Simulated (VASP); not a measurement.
These are r2SCAN meta-GGA, VASP's PBE PAW potentials (set 64) (plane waves; VASP) values and carry that method's errors. For the first row: Settings: 400 eV cut-off, 6×6×3 Γ-centred mesh, tetrahedra with Blöchl corrections, potentials Cd Te.

```csv
system,energy (eV/atom)
CdTe (space group P3_121),-23.2225
Cd (hcp),-20.0949
Te (trig),-25.4140
```

The references are the elements' solids at the same level; no temperature or zero-point terms are added.   Spin-orbit coupling is left out.

**Question.** What is the formation energy per atom of CdTe in this cinnabar-type structure (a high-pressure phase, not the zincblende ground state)?

**Answer.** The references average (3×(-20.0949) + 3×(-25.4140))/6 = -22.7545 eV, so the formation energy is -23.2225 − (-22.7545) = -0.468 eV/atom.
